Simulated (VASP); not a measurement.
These are PBE GGA with D3 dispersion (Becke-Johnson damping), VASP's PBE PAW potentials (set 64) (plane waves; VASP) values and carry that method's errors.

The input files of a VASP run:

KPOINTS:
```
Automatic mesh
0
Gamma
4 4 1
0 0 0
```

### POSCAR
```
WSe2 on Co
1.0
  6.5600000000   0.0000000000   0.0000000000
 -3.2800000000   5.6811260000   0.0000000000
  0.0000000000   0.0000000000  27.3486800000
Co W Se
28 4 8
Cart
  1.4060080052   0.2705057317   7.6329069663
  1.4279072594   0.2720743082  11.6042358479
  0.4681446876   1.3503479973   9.5642704197
  0.4769255838   1.3278951097  13.5090888857
  0.9374576056   2.7066335814   7.6330868686
  0.9459709033   2.6996718910  11.6005072437
 -0.0000032800   3.7874192270   9.5627438355
 -0.0000032800   3.7874192270  13.4923687341
  0.4672574892   5.1396712180   7.6330868686
  0.4690298418   5.1505247944  11.6005072437
  2.8128664882   0.5443541504   9.5604578086
  2.8436877259   0.5010017733  13.6254569174
  3.2800032800   1.8937067730   7.6348761205
  3.2800032800   1.8937067730  11.6759204740
  2.3449913326   2.9729353668   9.5604578086
  2.2920364503   2.9679195836  13.6254569174
  2.8112608596   4.3282346228   7.6329069663
  2.8016696598   4.3084850262  11.6042358479
  1.8764918530   5.4113771471   9.5642704197
  1.8915461782   5.4302080693  13.5090888857
  5.6227311351   1.0823856455   7.6329069663
  5.6104230808   1.1005666656  11.6042358479
  4.6821421792   2.1638364828   9.5604578086
  4.7042758248   2.2122046425  13.6254569174
 -1.4047150948   3.5159472006   7.6330868686
 -1.4150007451   3.5120553146  11.6005072437
 -2.3446365406   4.6005268555   9.5642704197
 -2.3684717620   4.6041488211  13.5090888857
  3.2800032800   1.8937067730  18.1146659224
  1.6300886115   4.7429302871  18.0972739888
  0.0124608404   1.8979628697  18.0972739888
 -1.6425396118   4.7213531620  18.0972739888
  1.6373477979   2.8479400001  19.7641400577
  1.6642005662   2.8519726201  16.3922552206
 -0.0050625688   5.6751406253  19.7641400577
  3.2580186949   0.0152534927  16.3922552206
 -1.6322852281   2.8391713741  19.7641400577
  4.9177807389   2.8138998872  16.3922552206
  0.0000000000   0.0000000000  19.7562856863
  0.0000000000   0.0000000000  16.4042826149
```

**INCAR**
```
ALGO=Normal
DIPOL=0.5 0.5 0.5
EDIFF=1E-6
ENCUT=350
GGA=PE
IDIPOL=3
ISMEAR=1
ISPIN=2
IVDW=12
LASPH=T
LCHARG=F
LDIPOL=T
LMAXMIX=6
LORBIT=11
LREAL=Auto
LVHAR=T
LWAVE=F
MAGMOM=1.7 1.7 1.7 1.7 1.7 1.7 1.7 1.7 1.7 1.7 1.7 1.7 1.7 1.7 1.7 1.7 1.7 1.7 1.7 1.7 1.7 1.7 1.7 1.7 1.7 1.7 1.7 1.7 0.0 0.0 0.0 0.0 0.0 0.0 0.0 0.0 0.0 0.0 0.0 0.0
NELM=100
NELMIN=4
PREC=Normal
SIGMA=0.1
SYMPREC=1E-4
SYSTEM=WSe2 on Co
```

POTCAR, in this order: Co W Se (PBE.64 set). Program: vasp_std. Read from the step before: WAVECAR.

Output of the run:

### OUTCAR
```
 ion  position               nearest neighbor table
   1  0.238  0.048  0.279-  11 2.40   3 2.40  27 2.40   9 2.48  13 2.48  17 2.48  21 2.48  25 2.48
                             5 2.48
   2  0.242  0.048  0.424-   4 2.38  28 2.39  10 2.46  14 2.46   6 2.47  12 2.48  26 2.48  11 2.48
                            27 2.50   3 2.50  18 2.52  22 2.52
   3  0.190  0.238  0.350-   1 2.40  21 2.40   5 2.41  27 2.48  19 2.48  11 2.48  15 2.48   7 2.48
                            23 2.48   6 2.49  22 2.50   2 2.50
   4  0.190  0.234  0.494-   2 2.38  22 2.39   6 2.40  28 2.44  20 2.44  16 2.45  24 2.50   8 2.51
                            12 2.51
   5  0.381  0.476  0.279-  15 2.40   7 2.40   3 2.41  17 2.48   9 2.48  25 2.48  13 2.48  21 2.48
                             1 2.48
   6  0.382  0.475  0.424-   8 2.38   4 2.40  16 2.45  18 2.46  14 2.47   2 2.47  22 2.48  15 2.49
                             3 2.49   7 2.50  10 2.50  26 2.50
   7  0.333  0.667  0.350-  25 2.40   9 2.40   5 2.40  27 2.48  19 2.48   3 2.48  11 2.48  23 2.48
                            15 2.48  26 2.50  10 2.50   6 2.50
   8  0.333  0.667  0.493-  26 2.38  10 2.38   6 2.38  12 2.44  24 2.44  16 2.44  28 2.51  20 2.51
                             4 2.51
   9  0.524  0.905  0.279-  11 2.40   7 2.40  19 2.41   1 2.48   5 2.48  25 2.48  13 2.48  17 2.48
                            21 2.48
  10  0.525  0.907  0.424-   8 2.38  20 2.40  12 2.45   2 2.46  14 2.47  22 2.47  18 2.48  11 2.49
                            19 2.49   7 2.50   6 2.50  26 2.50
  11  0.477  0.096  0.350-  13 2.40   9 2.40   1 2.40  15 2.47  23 2.47   3 2.48  19 2.48   7 2.48
                            27 2.48   2 2.48  10 2.49  14 2.55
  12  0.478  0.088  0.498-  14 2.44   8 2.44  10 2.45  20 2.45   2 2.48  28 2.50   4 2.51  16 2.53
                            24 2.53  36 2.84
...
```

### OSZICAR
```
       N       E                     dE             d eps       ncg     rms          rms(c)
DAV:   1    -0.274548746895E+03   -0.27455E+03   -0.38922E-04  4598   0.167E-01    0.154E-01
DAV:   2    -0.274593324101E+03   -0.44577E-01   -0.91026E-02  5096   0.281E+00    0.251E+00
DAV:   3    -0.274547171932E+03    0.46152E-01   -0.73359E-02  5030   0.252E+00    0.949E-02
DAV:   4    -0.274548456742E+03   -0.12848E-02   -0.58246E-04  4834   0.197E-01    0.116E-01
DAV:   5    -0.274548547771E+03   -0.91029E-04   -0.13556E-04  4464   0.129E-01    0.535E-02
DAV:   6    -0.274548552556E+03   -0.47853E-05   -0.58401E-05  4074   0.613E-02    0.329E-02
DAV:   7    -0.274548545972E+03    0.65838E-05   -0.13386E-05  3848   0.330E-02    0.519E-03
DAV:   8    -0.274548546965E+03   -0.99267E-06   -0.39279E-06  3278   0.105E-02
   1 F= -.28918915E+03 E0= -.28919046E+03  d E =0.392580E-02  mag=    47.1855
```

### OUTCAR
```
------------------------ aborting loop because EDIFF is reached ----------------------------------------
 Edisp (eV)  -14.64060
  FORCE on cell =-STRESS in cart. coord.  units (eV):
  Direction    XX          YY          ZZ          XY          YZ          ZX
  --------------------------------------------------------------------------------------
  Total     -12.27761   -12.27760    -6.07226    -0.00003    -0.00000     0.00000
  in kB     -19.29966   -19.29966    -9.54523    -0.00004    -0.00000     0.00000
  external pressure =      -16.05 kB  Pullay stress =        0.00 kB
  volume of cell :     1019.24
      direct lattice vectors                 reciprocal lattice vectors
     6.560000000  0.000000000  0.000000000     0.152439024  0.088010722  0.000000000
    -3.280000000  5.681126000  0.000000000     0.000000000  0.176021444  0.000000000
     0.000000000  0.000000000 27.348680000     0.000000000  0.000000000  0.036564836
 POSITION                                       TOTAL-FORCE (eV/Angst)
 -----------------------------------------------------------------------------------
      1.40601      0.27051      7.63291         0.003174     -0.001092     -0.079212
      1.42791      0.27207     11.60424        -0.057120     -0.021942      0.083553
      0.46814      1.35035      9.56427        -0.006212      0.002629      0.081195
      0.47693      1.32790     13.50909        -0.006117      0.073976      0.272368
      0.93746      2.70663      7.63309         0.001248     -0.009252     -0.074637
      0.94597      2.69967     11.60051         0.002787      0.019334      0.074218
     -0.00000      3.78742      9.56274        -0.000000     -0.000000      0.097943
     -0.00000      3.78742     13.49237        -0.000000     -0.000000      0.285990
      0.46726      5.13967      7.63309         0.007389      0.005706     -0.074637
      0.46903      5.15052     11.60051        -0.018137     -0.007254      0.074218
      2.81287      0.54435      9.56046         0.009754      0.041006      0.113924
      2.84369      0.50100     13.62546        -0.090269      0.046105      0.098288
      3.28000      1.89371      7.63488        -0.000000     -0.000000     -0.113792
      3.28000      1.89371     11.67592        -0.000000     -0.000000      0.062368
      2.34499      2.97294      9.56046         0.030635     -0.028950      0.113924
      2.29204      2.96792     13.62546         0.085063      0.055123      0.098288
      2.81126      4.32823      7.63291        -0.002533     -0.002203     -0.079212
      2.80167      4.30849     11.60424         0.009557      0.060439      0.083553
      1.87649      5.41138      9.56427         0.000829     -0.006695      0.081195
      1.89155      5.43021     13.50909        -0.061006     -0.042285      0.272368
      5.62273      1.08239      7.63291        -0.000641      0.003295     -0.079212
      5.61042      1.10057     11.60424         0.047563     -0.038496      0.083553
      4.68214      2.16384      9.56046        -0.040389     -0.012056      0.113924
      4.70428      2.21220     13.62546         0.005206     -0.101228      0.098288
     -1.40472      3.51595      7.63309        -0.008636      0.003546     -0.074637
     -1.41500      3.51206     11.60051         0.015350     -0.012080      0.074218
     -2.34464      4.60053      9.56427         0.005383      0.004065      0.081195
     -2.36847      4.60415     13.50909         0.067123     -0.031690      0.272368
      3.28000      1.89371     18.11467        -0.000000     -0.000000     -0.701050
      1.63009      4.74293     18.09727         0.059549     -0.049664     -0.621869
      0.01246      1.89796     18.09727        -0.072785     -0.026738     -0.621869
     -1.64254      4.72135     18.09727         0.013236      0.076403     -0.621869
      1.63735      2.84794     19.76414         0.038373      0.050802      0.375042
      1.66420      2.85197     16.39226        -0.058631     -0.015803     -0.220130
     -0.00506      5.67514     19.76414        -0.063182      0.007831      0.375042
      3.25802      0.01525     16.39226         0.043001     -0.042875     -0.220130
     -1.63229      2.83917     19.76414         0.024809     -0.058633      0.375042
      4.91778      2.81390     16.39226         0.015630      0.058678     -0.220130
      0.00000      0.00000     19.75629        -0.000000     -0.000000      0.350104
      0.00000      0.00000     16.40428        -0.000000     -0.000000     -0.289784
 -----------------------------------------------------------------------------------
    total drift:                               -0.000338     -0.000137     -0.109716
  FREE ENERGIE OF THE ION-ELECTRON SYSTEM (eV)
  ---------------------------------------------------
  free  energy   TOTEN  =      -289.1891471842 eV

  energy  without entropy=     -289.1930729839  energy(sigma->0) =     -289.19045578

 total charge

# of ion       s       p       d       tot
------------------------------------------
    1        0.494   0.426   7.243   8.163
    2        0.495   0.539   7.268   8.303
    3        0.499   0.544   7.273   8.315
    4        0.497   0.439   7.263   8.199
    5        0.495   0.426   7.244   8.164
    6        0.499   0.545   7.271   8.315
    7        0.497   0.543   7.272   8.312
    8        0.500   0.443   7.267   8.210
    9        0.495   0.426   7.244   8.164
   10        0.499   0.545   7.271   8.315
   11        0.498   0.542   7.271   8.311
   12        0.472   0.427   7.251   8.150
   13        0.496   0.427   7.246   8.169
   14        0.489   0.532   7.252   8.274
   15        0.498   0.542   7.271   8.311
   16        0.472   0.427   7.251   8.150
   17        0.494   0.426   7.243   8.163
   18        0.495   0.539   7.268   8.303
   19        0.499   0.544   7.273   8.315
   20        0.497   0.439   7.263   8.199
   21        0.494   0.426   7.243   8.163
   22        0.495   0.539   7.268   8.303
   23        0.498   0.542   7.271   8.311
   24        0.472   0.427   7.251   8.150
   25        0.495   0.426   7.244   8.164
   26        0.499   0.545   7.271   8.315
   27        0.499   0.544   7.273   8.315
   28        0.497   0.439   7.263   8.199
   29        0.536   0.620   4.222   5.378
   30        0.534   0.617   4.215   5.366
   31        0.534   0.617   4.215   5.366
   32        0.534   0.617   4.215   5.366
   33        1.474   2.360   0.072   3.906
   34        1.476   2.319   0.077   3.872
   35        1.474   2.360   0.072   3.906
   36        1.476   2.319   0.077   3.872
   37        1.474   2.360   0.072   3.906
   38        1.476   2.319   0.077   3.872
   39        1.474   2.357   0.072   3.903
   40        1.480   2.321   0.076   3.877
--------------------------------------------------
tot         27.774  34.792 220.750 283.316

...
```
(Selected blocks of OUTCAR.)

This is a single-point run with the ions held fixed: its electronic loop converged, but the structure is not relaxed at this level, with forces up to 0.70 eV/Å.  The moments were started parallel, and other spin orders were not tried in this run.

The cell is a stack of two materials on one in-plane lattice.
